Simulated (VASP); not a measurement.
```yaml
crystal:
  lattice:
    - [0.00000, 1.99919, 1.99919]
    - [1.99919, 0.00000, 1.99919]
    - [1.99919, 1.99919, 0.00000]
  atoms:
    - { symbol: Li, position: [0.00000, 0.00000, 0.00000] }
    - { symbol: H, position: [0.50000, 0.50000, 0.50000] }
```

Level of theory: PBE GGA, VASP's PBE PAW potentials (set 64) (plane waves; VASP). Numerical set-up: 600 eV cut-off, 10×10×10 Γ-centred mesh, Gaussian smearing of 0.050 eV, potentials Li_sv H.

Each row applies one change to this cell, which was relaxed at other settings and keeps the small stress of the first row; at a fixed cut-off the stress holds a Pulay part, so it need not integrate to ΔE exactly. Stress is in GPa, positive when the cell is compressed; gaps are those on the k-mesh, and 0.00 means metallic.

```
change                                    ΔE (meV/atom)    σxx    σyy    σzz  largest shear component, with its sign (GPa)  gap (eV)
----------------------------------------  -------------  -----  -----  -----  --------------------------------------------  --------
none                                                0.0   0.01   0.01   0.01                                          0.00      2.97
shear strain γ_xz = +3.0 %                          1.1   0.04  -0.03   0.04                                         -1.47      2.97
shear strain γ_xz = +1.0 %                          0.1   0.01   0.00   0.01                                         -0.49      2.97
biaxial strain of -0.5 % in the yz plane            0.2   0.13   0.51   0.51                                          0.00      2.91
biaxial strain of +1.5 % in the yz plane            0.7  -0.37  -1.34  -1.34                                          0.00      2.85
uniaxial strain of -4.0 % along z                     …      …      …      …                                             …         …
shear strain γ_xz = -3.0 %                          1.1   0.04  -0.03   0.04                                          1.47      2.97
```

### Question
Fill in the missing entries.

### Answer

- uniaxial strain of -4.0 % along z, ΔE (meV/atom): 4.3
- uniaxial strain of -4.0 % along z, σxx: 0.55
- uniaxial strain of -4.0 % along z, σyy: 0.55
- uniaxial strain of -4.0 % along z, σzz: 4.08
- uniaxial strain of -4.0 % along z, largest shear component, with its sign (GPa): 0.00
- uniaxial strain of -4.0 % along z, gap (eV): 2.55

Failed runs are left out, and for metals the shear rows, which the mesh's noise covers.

The compound is LiH in the rock salt structure.
